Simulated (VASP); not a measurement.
VASP input:

POSCAR:
```
MnSb
1
    3.8859590000     0.0000000000     0.0000000000
   -1.9429800000     3.3653400000     0.0000000000
    0.0000000000     0.0000000000    13.1097740000
Mn Sb
4 4
Direct
  0.3333330000   0.6666670000   0.1250000000
  0.6666670000   0.3333330000   0.6250000000
  0.6666670000   0.3333330000   0.8750000000
  0.3333330000   0.6666670000   0.3750000000
  0.0000000000   0.0000000000   0.0000000000
  0.0000000000   0.0000000000   0.5000000000
  0.3333330000   0.6666670000   0.7500000000
  0.6666670000   0.3333330000   0.2500000000
```

**INCAR**
```
SYSTEM = MnSb
PREC = Accurate
ENCUT = 300
EDIFF = 1E-6
NELM = 100
ALGO = Normal
LREAL = .FALSE.
LASPH = .TRUE.
ISMEAR = 1
SIGMA = 0.136
GGA = PE
LMAXMIX = 4
LWAVE = .FALSE.
LCHARG = .FALSE.
ISIF = 2
ISPIN = 2
MAGMOM = 4.0 4.0 4.0 4.0 0.0 0.0 0.0 0.0
LORBIT = 11
ISYM = 0
```

**KPOINTS**
```
Automatic mesh
0
Gamma
4 4 1
0.5 0.5 0.5
```

POTCAR, in this order: Mn_pv Sb (PBE.64 set). Program: vasp_std.

Write an equivalent input for the unnamed code.

One equivalent input (not run):
Unnamed-code input:
```yaml
crystal:
  lattice:
    - [3.8859590, 0.0000000, 0.0000000]
    - [-1.9429800, 3.3653400, 0.0000000]
    - [0.0000000, 0.0000000, 13.1097740]
  symmetry: { detect: false }
  atoms:
    - { symbol: Mn, position: [0.3333330, 0.6666670, 0.1250000], spin: 4 }
    - { symbol: Mn, position: [0.6666670, 0.3333330, 0.6250000], spin: 4 }
    - { symbol: Mn, position: [0.6666670, 0.3333330, 0.8750000], spin: 4 }
    - { symbol: Mn, position: [0.3333330, 0.6666670, 0.3750000], spin: 4 }
    - { symbol: Sb, position: [0.0000000, 0.0000000, 0.0000000] }
    - { symbol: Sb, position: [0.0000000, 0.0000000, 0.5000000] }
    - { symbol: Sb, position: [0.3333330, 0.6666670, 0.7500000] }
    - { symbol: Sb, position: [0.6666670, 0.3333330, 0.2500000] }
kpoints:
  mp_grid: { grid: [4, 4, 1], shift: [0.5, 0.5, 0.5] }
hamiltonian:
  xc: pbe
  pseudopotentials: { kind: paw }
magnetization: { spin_polarized: true }
scf:
  occupations: { method: methfessel_paxton, width: 0.136 }
  max_iter: 100
output: { forces: true, stress: true, eigenvalues: true }
```
Limits of the translation: each code has its own PAW files, so the cut-off isn't converted (ENCUT is set for VASP's; basis.ecutwfc is left out, and the unnamed code then takes the one that its files recommend); the unnamed code stops its SCF on the density residual and VASP on the energy change (EDIFF).

The structure was generated: MnSb was put into an ordered model structure, which need not be its known phase. The cell was not relaxed at this level. The k-mesh is coarse (spacing up to 0.48 per Å, 2π included), so the numbers may not be converged in it. The run is one of a series of settings (ISYM = 0 against the base run), some of them coarse on purpose.
